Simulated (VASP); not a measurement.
Level of theory: PBE GGA, VASP's PBE PAW potentials (set 64) (plane waves; VASP 6.6.1).

VASP ran on this input.

**INCAR**
```
# general
SYSTEM  = In32P31S
PREC    = Normal
ENCUT   = 400   # plane-wave cut-off (eV)
LREAL   = Auto
LASPH   = T   # aspherical one-centre terms
ISYM    = 0
NELECT  = 255.0

# electronic loop
EDIFF   = 1E-5   # SCF stop (eV)
NELM    = 100   # most electronic steps
NELMIN  = 4
ALGO    = Fast
LMAXMIX = 4   # l cut-off of mixed one-centre charges

# smearing
ISMEAR  = 0   # Gaussian
SIGMA   = 0.05   # width (eV)

# functional
GGA     = PE

# spin
ISPIN   = 2
MAGMOM  = 64*0.0156
NUPDOWN = 1

# ions
IBRION  = 2   # conjugate gradients
NSW     = 60   # most ionic steps
ISIF    = 2
EDIFFG  = -0.03

# output
LWAVE   = F
LCHARG  = F
LORBIT  = 10
```

### POSCAR
```
In32P31S
1
   11.9995217336     0.0000000000     0.0000000000
    0.0000000000    11.9995217336    -0.0000000000
   -0.0000000000    -0.0000000000    11.9995217336
In P S
32 31 1
Direct
  0.5000000000   0.0000000000   0.0000000000
  0.7500000000   0.2500000000   0.0000000000
  0.7500000000   0.0000000000   0.2500000000
  0.0000000000   0.0000000000   0.0000000000
  0.2500000000   0.2500000000   0.0000000000
  0.5000000000   0.5000000000   0.0000000000
  0.7500000000   0.7500000000   0.0000000000
  0.2500000000   0.0000000000   0.2500000000
  0.4958130000   0.2533600000   0.2487580000
  0.7495520000   0.5034790000   0.2512120000
  0.5000000000   0.0000000000   0.5000000000
  0.7502290000   0.2478270000   0.4959830000
  0.7500000000   0.0000000000   0.7500000000
  0.0000000000   0.5000000000   0.0000000000
  0.2500000000   0.7500000000   0.0000000000
  0.0000000000   0.2500000000   0.2500000000
  0.2500000000   0.5000000000   0.2500000000
  0.5000000000   0.7500000000   0.2500000000
  0.0000000000   0.0000000000   0.5000000000
  0.2500000000   0.2500000000   0.5000000000
  0.4964660000   0.5007460000   0.5019340000
  0.7500000000   0.7500000000   0.5000000000
  0.2500000000   0.0000000000   0.7500000000
  0.5000000000   0.2500000000   0.7500000000
  0.7500000000   0.5000000000   0.7500000000
  0.0000000000   0.7500000000   0.2500000000
  0.0000000000   0.5000000000   0.5000000000
  0.2500000000   0.7500000000   0.5000000000
  0.0000000000   0.2500000000   0.7500000000
  0.2500000000   0.5000000000   0.7500000000
  0.5000000000   0.7500000000   0.7500000000
  0.0000000000   0.7500000000   0.7500000000
  0.6250000000   0.1250000000   0.1250000000
  0.8750000000   0.3750000000   0.1250000000
  0.8750000000   0.1250000000   0.3750000000
  0.1250000000   0.1250000000   0.1250000000
  0.3750000000   0.3750000000   0.1250000000
  0.6250000000   0.6250000000   0.1250000000
  0.8750000000   0.8750000000   0.1250000000
  0.3750000000   0.1250000000   0.3750000000
  0.8750000000   0.6250000000   0.3750000000
  0.6250000000   0.1250000000   0.6250000000
  0.8750000000   0.3750000000   0.6250000000
  0.8750000000   0.1250000000   0.8750000000
  0.1250000000   0.6250000000   0.1250000000
  0.3750000000   0.8750000000   0.1250000000
  0.1250000000   0.3750000000   0.3750000000
  0.3750000000   0.6250000000   0.3750000000
  0.6250000000   0.8750000000   0.3750000000
  0.1250000000   0.1250000000   0.6250000000
  0.3750000000   0.3750000000   0.6250000000
  0.6250000000   0.6250000000   0.6250000000
  0.8750000000   0.8750000000   0.6250000000
  0.3750000000   0.1250000000   0.8750000000
  0.6250000000   0.3750000000   0.8750000000
  0.8750000000   0.6250000000   0.8750000000
  0.1250000000   0.8750000000   0.3750000000
  0.1250000000   0.6250000000   0.6250000000
  0.3750000000   0.8750000000   0.6250000000
  0.1250000000   0.3750000000   0.8750000000
  0.3750000000   0.6250000000   0.8750000000
  0.6250000000   0.8750000000   0.8750000000
  0.1250000000   0.8750000000   0.8750000000
  0.6286370000   0.3741520000   0.3747310000
```

**KPOINTS**
```
Automatic mesh
0
Gamma
1 1 1
0 0 0
```

POTCAR, in this order: In P S (PBE.64 set). Program: vasp_gam.

The resulting files:

OSZICAR:
```
...
DAV:   5    -0.282869902105E+03   -0.25707E+00   -0.25648E+00   848   0.290E+00    0.305E+01
RMM:   6    -0.271011170885E+03    0.11859E+02   -0.22982E+01   640   0.612E+00    0.177E+01
RMM:   7    -0.270187543258E+03    0.82363E+00   -0.29072E+01   640   0.655E+00    0.588E+00
RMM:   8    -0.269759944359E+03    0.42760E+00   -0.59725E+00   640   0.379E+00    0.239E+00
RMM:   9    -0.269688301512E+03    0.71643E-01   -0.57972E-01   649   0.145E+00    0.122E+00
RMM:  10    -0.269711106335E+03   -0.22805E-01   -0.16788E-01   660   0.618E-01    0.103E+00
RMM:  11    -0.269699818548E+03    0.11288E-01   -0.58173E-02   641   0.396E-01    0.273E-01
RMM:  12    -0.269704594810E+03   -0.47763E-02   -0.31721E-02   641   0.274E-01    0.339E-01
RMM:  13    -0.269703104843E+03    0.14900E-02   -0.31869E-03   649   0.117E-01    0.226E-01
RMM:  14    -0.269702593217E+03    0.51163E-03   -0.76943E-03   640   0.124E-01    0.130E-01
RMM:  15    -0.269702616019E+03   -0.22803E-04   -0.89080E-04   665   0.566E-02    0.605E-02
RMM:  16    -0.269702607293E+03    0.87264E-05   -0.22616E-04   725   0.221E-02    0.403E-02
RMM:  17    -0.269702598855E+03    0.84377E-05   -0.17275E-05   389   0.786E-03
   1 F= -.26970260E+03 E0= -.26968340E+03  d E =-.269703E+03  mag=     1.0000
       N       E                     dE             d eps       ncg     rms          rms(c)
DAV:   1    -0.269832090872E+03   -0.12948E+00   -0.23666E+00   736   0.259E+00    0.111E+00
RMM:   2    -0.269843412312E+03   -0.11321E-01   -0.22319E-01   640   0.872E-01    0.271E-01
RMM:   3    -0.269845607235E+03   -0.21949E-02   -0.44093E-02   676   0.407E-01    0.263E-01
RMM:   4    -0.269844845990E+03    0.76124E-03   -0.78624E-03   645   0.176E-01    0.112E-01
RMM:   5    -0.269845046182E+03   -0.20019E-03   -0.28031E-03   719   0.917E-02    0.845E-02
RMM:   6    -0.269845103371E+03   -0.57189E-04   -0.83160E-04   675   0.445E-02    0.578E-02
RMM:   7    -0.269845114702E+03   -0.11331E-04   -0.17181E-04   642   0.220E-02    0.162E-02
RMM:   8    -0.269845108683E+03    0.60190E-05   -0.59224E-05   470   0.114E-02
   2 F= -.26984511E+03 E0= -.26982584E+03  d E =-.142510E+00  mag=     1.0000
       N       E                     dE             d eps       ncg     rms          rms(c)
DAV:   1    -0.269862631495E+03   -0.17517E-01   -0.72581E-01   744   0.144E+00    0.610E-01
RMM:   2    -0.269866070083E+03   -0.34386E-02   -0.68344E-02   640   0.485E-01    0.146E-01
RMM:   3    -0.269866724654E+03   -0.65457E-03   -0.13336E-02   670   0.226E-01    0.134E-01
RMM:   4    -0.269866500186E+03    0.22447E-03   -0.25193E-03   646   0.987E-02    0.545E-02
RMM:   5    -0.269866572346E+03   -0.72160E-04   -0.89965E-04   723   0.509E-02    0.447E-02
RMM:   6    -0.269866590877E+03   -0.18531E-04   -0.22743E-04   642   0.238E-02    0.305E-02
RMM:   7    -0.269866592085E+03   -0.12079E-05   -0.40787E-05   449   0.115E-02
   3 F= -.26986659E+03 E0= -.26984731E+03  d E =-.163993E+00  mag=     1.0000
       N       E                     dE             d eps       ncg     rms          rms(c)
DAV:   1    -0.269878085373E+03   -0.11494E-01   -0.31246E-01   704   0.965E-01    0.362E-01
RMM:   2    -0.269879841998E+03   -0.17566E-02   -0.25432E-02   640   0.321E-01    0.845E-02
RMM:   3    -0.269880252244E+03   -0.41025E-03   -0.51786E-03   673   0.150E-01    0.829E-02
RMM:   4    -0.269880183223E+03    0.69020E-04   -0.70935E-04   643   0.628E-02    0.379E-02
RMM:   5    -0.269880198815E+03   -0.15592E-04   -0.28548E-04   645   0.334E-02    0.217E-02
RMM:   6    -0.269880196447E+03    0.23678E-05   -0.68374E-05   563   0.161E-02
   4 F= -.26988020E+03 E0= -.26986092E+03  d E =-.136044E-01  mag=     1.0000
       N       E                     dE             d eps       ncg     rms          rms(c)
DAV:   1    -0.269882565458E+03   -0.23666E-02   -0.13500E-01   736   0.634E-01    0.238E-01
RMM:   2    -0.269883375684E+03   -0.81023E-03   -0.11224E-02   640   0.213E-01    0.547E-02
RMM:   3    -0.269883550105E+03   -0.17442E-03   -0.22169E-03   674   0.988E-02    0.558E-02
RMM:   4    -0.269883519726E+03    0.30379E-04   -0.31165E-04   642   0.416E-02    0.258E-02
RMM:   5    -0.269883525606E+03   -0.58801E-05   -0.12135E-04   628   0.220E-02    0.146E-02
RMM:   6    -0.269883525181E+03    0.42519E-06   -0.27840E-05   424   0.105E-02
   5 F= -.26988353E+03 E0= -.26986424E+03  d E =-.169331E-01  mag=     1.0000
       N       E                     dE             d eps       ncg     rms          rms(c)
DAV:   1    -0.269883712900E+03   -0.18729E-03   -0.17240E-02   736   0.227E-01    0.854E-02
RMM:   2    -0.269883821490E+03   -0.10859E-03   -0.14566E-03   640   0.765E-02    0.197E-02
RMM:   3    -0.269883843694E+03   -0.22204E-04   -0.28261E-04   669   0.354E-02    0.205E-02
RMM:   4    -0.269883839889E+03    0.38052E-05   -0.40834E-05   476   0.150E-02
   6 F= -.26988384E+03 E0= -.26986456E+03  d E =-.172478E-01  mag=     1.0000
       N       E                     dE             d eps       ncg     rms          rms(c)
DAV:   1    -0.269885520385E+03   -0.16767E-02   -0.53293E-02   704   0.401E-01    0.141E-01
RMM:   2    -0.269885802273E+03   -0.28189E-03   -0.40032E-03   640   0.130E-01    0.347E-02
RMM:   3    -0.269885877482E+03   -0.75209E-04   -0.91360E-04   695   0.616E-02    0.337E-02
RMM:   4    -0.269885869142E+03    0.83407E-05   -0.10067E-04   620   0.246E-02    0.186E-02
RMM:   5    -0.269885870553E+03   -0.14110E-05   -0.61425E-05   577   0.149E-02
   7 F= -.26988587E+03 E0= -.26986659E+03  d E =-.203066E-02  mag=     1.0000
       N       E                     dE             d eps       ncg     rms          rms(c)
DAV:   1    -0.269886031401E+03   -0.16226E-03   -0.56998E-02   704   0.415E-01    0.148E-01
RMM:   2    -0.269886344000E+03   -0.31260E-03   -0.44537E-03   640   0.137E-01    0.360E-02
RMM:   3    -0.269886433686E+03   -0.89686E-04   -0.10472E-03   700   0.650E-02    0.355E-02
RMM:   4    -0.269886424559E+03    0.91279E-05   -0.11089E-04   627   0.258E-02    0.197E-02
RMM:   5    -0.269886426555E+03   -0.19968E-05   -0.73516E-05   608   0.161E-02
   8 F= -.26988643E+03 E0= -.26986715E+03  d E =-.258667E-02  mag=     1.0000
       N       E                     dE             d eps       ncg     rms          rms(c)
DAV:   1    -0.269886883196E+03   -0.45864E-03   -0.66844E-02   704   0.452E-01    0.152E-01
RMM:   2    -0.269887256684E+03   -0.37349E-03   -0.49293E-03   640   0.145E-01    0.370E-02
RMM:   3    -0.269887369452E+03   -0.11277E-03   -0.12089E-03   710   0.695E-02    0.408E-02
RMM:   4    -0.269887360182E+03    0.92699E-05   -0.11662E-04   624   0.268E-02    0.277E-02
RMM:   5    -0.269887358968E+03    0.12140E-05   -0.12229E-04   628   0.188E-02    0.989E-03
RMM:   6    -0.269887358117E+03    0.85123E-06   -0.15671E-05   391   0.890E-03
   9 F= -.26988736E+03 E0= -.26986808E+03  d E =-.931562E-03  mag=     1.0000
       N       E                     dE             d eps       ncg     rms          rms(c)
DAV:   1    -0.269887358166E+03    0.80194E-06   -0.10876E-03   768   0.589E-02    0.236E-02
RMM:   2    -0.269887365018E+03   -0.68516E-05   -0.11201E-04   628   0.207E-02    0.594E-03
RMM:   3    -0.269887367960E+03   -0.29422E-05   -0.29682E-05   424   0.104E-02    0.527E-03
RMM:   4    -0.269887368023E+03   -0.62979E-07   -0.36467E-06   361   0.437E-03
  10 F= -.26988737E+03 E0= -.26986809E+03  d E =-.941468E-03  mag=     1.0000
       N       E                     dE             d eps       ncg     rms          rms(c)
DAV:   1    -0.269887822484E+03   -0.45452E-03   -0.51376E-02   704   0.397E-01    0.142E-01
RMM:   2    -0.269888121924E+03   -0.29944E-03   -0.37133E-03   640   0.127E-01    0.306E-02
RMM:   3    -0.269888181227E+03   -0.59303E-04   -0.69646E-04   652   0.597E-02    0.279E-02
RMM:   4    -0.269888178588E+03    0.26394E-05   -0.10820E-04   637   0.263E-02    0.156E-02
RMM:   5    -0.269888179189E+03   -0.60139E-06   -0.41084E-05   501   0.133E-02
  11 F= -.26988818E+03 E0= -.26986890E+03  d E =-.811166E-03  mag=     1.0000
```

File OUTCAR:
```
------------------------ aborting loop because EDIFF is reached ----------------------------------------
  FORCE on cell =-STRESS in cart. coord.  units (eV):
  Direction    XX          YY          ZZ          XY          YZ          ZX
  --------------------------------------------------------------------------------------
  Total      -16.1586602    -16.1607742    -16.1297537     -0.0046235      0.0095993     -0.0044130
  in kB      -14.9838743    -14.9858346    -14.9570694     -0.0042874      0.0089014     -0.0040921
  external PRESSURE =     -14.9755928 kB  Pullay stress =       0.0000000 kB
  volume of cell :     1727.79
      direct lattice vectors                 reciprocal lattice vectors
    11.999521734  0.000000000  0.000000000     0.083336655  0.000000000  0.000000000
     0.000000000 11.999521734  0.000000000     0.000000000  0.083336655  0.000000000
     0.000000000  0.000000000 11.999521734     0.000000000  0.000000000  0.083336655
  FREE ENERGIE OF THE ION-ELECTRON SYSTEM (eV)
  ---------------------------------------------------
  free  energy   TOTEN  =      -269.8881791889 eV

  energy  without entropy=     -269.8496169647  energy(sigma->0) =     -269.86889808

 total charge

# of ion       s       p       d       tot
------------------------------------------
    1        1.157   1.351   0.212   2.721
    2        1.159   1.363   0.216   2.738
    3        1.159   1.361   0.215   2.735
    4        1.158   1.355   0.214   2.727
    5        1.157   1.350   0.212   2.720
    6        1.159   1.359   0.215   2.733
    7        1.157   1.351   0.212   2.721
    8        1.157   1.352   0.213   2.722
    9        1.162   1.275   0.210   2.648
   10        1.163   1.274   0.210   2.646
   11        1.159   1.361   0.215   2.735
   12        1.163   1.274   0.210   2.646
   13        1.157   1.351   0.212   2.720
   14        1.157   1.352   0.212   2.722
   15        1.158   1.355   0.214   2.726
   16        1.159   1.360   0.215   2.734
   17        1.159   1.359   0.215   2.732
   18        1.159   1.359   0.215   2.733
   19        1.158   1.353   0.213   2.723
   20        1.159   1.360   0.215   2.733
   21        1.162   1.274   0.210   2.646
   22        1.159   1.360   0.215   2.734
   23        1.158   1.355   0.214   2.727
   24        1.159   1.360   0.215   2.734
   25        1.159   1.362   0.216   2.737
   26        1.157   1.352   0.213   2.722
   27        1.159   1.360   0.215   2.734
   28        1.157   1.351   0.212   2.721
   29        1.157   1.352   0.213   2.722
   30        1.157   1.351   0.212   2.721
   31        1.157   1.350   0.212   2.719
   32        1.158   1.355   0.214   2.726
   33        1.027   1.469   0.000   2.495
   34        1.027   1.469   0.000   2.495
   35        1.027   1.469   0.000   2.496
   36        1.026   1.470   0.000   2.496
   37        1.027   1.469   0.000   2.496
   38        1.027   1.469   0.000   2.495
   39        1.026   1.470   0.000   2.495
   40        1.027   1.469   0.000   2.495
   41        1.027   1.469   0.000   2.496
   42        1.027   1.469   0.000   2.495
   43        1.027   1.469   0.000   2.495
   44        1.026   1.470   0.000   2.496
   45        1.026   1.470   0.000   2.495
   46        1.026   1.470   0.000   2.496
   47        1.026   1.472   0.000   2.497
   48        1.027   1.468   0.000   2.495
   49        1.026   1.472   0.000   2.497
   50        1.026   1.470   0.000   2.495
   51        1.027   1.468   0.000   2.495
   52        1.027   1.468   0.000   2.495
   53        1.026   1.470   0.000   2.495
   54        1.026   1.470   0.000   2.495
   55        1.026   1.472   0.000   2.498
   56        1.026   1.470   0.000   2.496
   57        1.026   1.467   0.000   2.493
   58        1.026   1.470   0.000   2.496
   59        1.026   1.470   0.000   2.496
   60        1.026   1.467   0.000   2.493
   61        1.026   1.470   0.000   2.495
   62        1.026   1.467   0.000   2.493
   63        1.025   1.471   0.000   2.496
   64        1.331   2.357   0.000   3.688
--------------------------------------------------
tot         70.214  90.964   6.828 168.006

 magnetization (x)

# of ion       s       p       d       tot
------------------------------------------
    1       -0.001   0.002   0.004   0.004
    2       -0.001   0.002   0.004   0.005
    3       -0.001   0.002   0.004   0.005
    4       -0.001   0.002   0.004   0.004
    5       -0.001   0.002   0.004   0.004
    6       -0.001   0.002   0.004   0.005
    7       -0.001   0.002   0.004   0.004
    8       -0.001   0.002   0.004   0.004
    9       -0.001   0.001   0.003   0.003
   10       -0.001   0.001   0.003   0.003
   11       -0.001   0.002   0.004   0.005
   12       -0.001   0.001   0.003   0.003
   13       -0.001   0.002   0.004   0.004
   14       -0.001   0.002   0.004   0.004
   15       -0.001   0.002   0.004   0.004
   16       -0.001   0.002   0.004   0.005
   17       -0.001   0.002   0.004   0.005
...
```
(Selected blocks of OUTCAR.)

CONTCAR:
```
In32P31S
   1.00000000000000
    11.9995217336000000    0.0000000000000000    0.0000000000000000
     0.0000000000000000   11.9995217336000000    0.0000000000000000
     0.0000000000000000    0.0000000000000000   11.9995217336000000
  In              P               S
    32    31     1
Direct
     0.4994859629993540    0.0000345417419167    0.9999882565435864
     0.7498485876335860    0.2500783933491521    0.9992036843325718
     0.7498237205621481    0.9991688853833087    0.2498412318861300
     0.0001509630162497    0.9998108533100818    0.9997325160905706
     0.2496693628116624    0.2496222375244725    0.9995048785774712
     0.4999891115689895    0.5000714073069658    0.9988998750994241
     0.7504034859155269    0.7502285495069980    0.9995300284098693
     0.2498454128665752    0.0001287806672962    0.2495418065450297
     0.4951114614318459    0.2461791628407789    0.2455148419524461
     0.7545069071065507    0.5052363356971148    0.2456302924118852
     0.5000086049912909    0.9989972949898122    0.4999561212671192
     0.7545449562612939    0.2451024322330582    0.5038403589223494
     0.7504945738595050    0.9999528322942801    0.7503605500418115
     0.9999654873689714    0.5004626467865616    0.9997858658125836
     0.2497997407514218    0.7502474770872665    0.9998516682679017
     0.0009199034134017    0.2501523003780671    0.2498550591368541
     0.2488487224260144    0.5000964414173062    0.2499171227883087
     0.4999236912343968    0.7511076868220495    0.2499797067106007
     0.0003122997586699    0.9995246284343525    0.5002906632465650
     0.2488779082574129    0.2499034690929147    0.5000840920558542
     0.4953900105265264    0.5044609404818784    0.5046487169541765
     0.7500080712084498    0.7510201907305278    0.5000736496533537
     0.2497905270340640    0.9997823315790947    0.7501668605254771
     0.5001785662731997    0.2500279452591654    0.7508937174405323
     0.7499763135494769    0.4998233437630477    0.7508075210100981
     0.0002373413611992    0.7505044515217394    0.2496362590184425
     0.0009382156014592    0.4998741170012935    0.5000503075682594
     0.2497524044277579    0.7501326516085165    0.5005186637715474
     0.9998546563523634    0.2495368371610553    0.7501498861980861
     0.2496249346638284    0.5003359593691696    0.7503585714950536
     0.4995856403750976    0.7505000602845157    0.7502119179965815
     0.0002039669776391    0.7501109095933216    0.7502402838926490
     0.6258216737105977    0.1254403376733111    0.1252167038927286
     0.8746739304771359    0.3740842212932974    0.1251158717534660
     0.8753445987745399    0.1246012994425719    0.3736216779744049
     0.1249138565164121    0.1249984026978248    0.1248630691767368
     0.3745640693289581    0.3762398154414814    0.1245670934075152
     0.6238236093126591    0.6253289512797742    0.1247525382506900
     0.8748506681836953    0.8751349004459618    0.1248140812017009
     0.3750317380133716    0.1251876513797855    0.3761641981467846
     0.8753394247795498    0.6253734871858702    0.3762347681045205
     0.6239777282818890    0.1249299049318735    0.6248193192689758
     0.8747161110721382    0.3758560883205195    0.6246649875391546
     0.8749182755837326    0.1251696393034653    0.8753071105348254
     0.1247252478842028    0.6252394599892419    0.1248288620068883
     0.3747901132659518    0.8752111901166486    0.1249377487475060
     0.1249541693463841    0.3749606709222100    0.3750125926495065
     0.3749461659746837    0.6249742505817030    0.3738616010599177
     0.6250735256602760    0.8750017521916368    0.3749507784515296
     0.1247541158903279    0.1248441261749042    0.6251827282897906
     0.3747528557943575    0.3738699523592869    0.6252181042458841
     0.6260945262324172    0.6250235136227749    0.6251671512149125
     0.8750621693133208    0.8750531240794278    0.6251529558049747
     0.3750941116585219    0.1249128373810004    0.8747041994517578
     0.6251199537736980    0.3749711606033465    0.8749619722922176
     0.8749357546498814    0.6248378211456279    0.8746890293200867
     0.1252329425651059    0.8750566139304562    0.3749330963321486
     0.1249539525304342    0.6250085791055786    0.6250715020325625
     0.3748599663185348    0.8751363640276933    0.6249085810678747
     0.1245462043077147    0.3750154796363631    0.8748964787649056
     0.3749350088764584    0.6251556573571100    0.8749437426263454
     0.6249186209820735    0.8753055885492022    0.8751157884049837
     0.1249812434161294    0.8749996098538506    0.8749924586872436
     0.6249191549389107    0.3754254537591230    0.3748822336742731
```

The cell is charged, with a uniform compensating background. The supercell is sampled at Γ alone, which is coarse: total energies, pressure and levels can be off, energies of defects by several tenths of an eV.

The cell is a supercell with a defect, built from InP (zinc blende): S_P, charge +2. Sulfur on a phosphorus site is a single donor, so the second electron is taken from the host's valence band: the unpaired spin is spread over all the P atoms, not bound at the sulfur. This is S_P at +1 plus a delocalised hole, not a true +2 state of the defect.
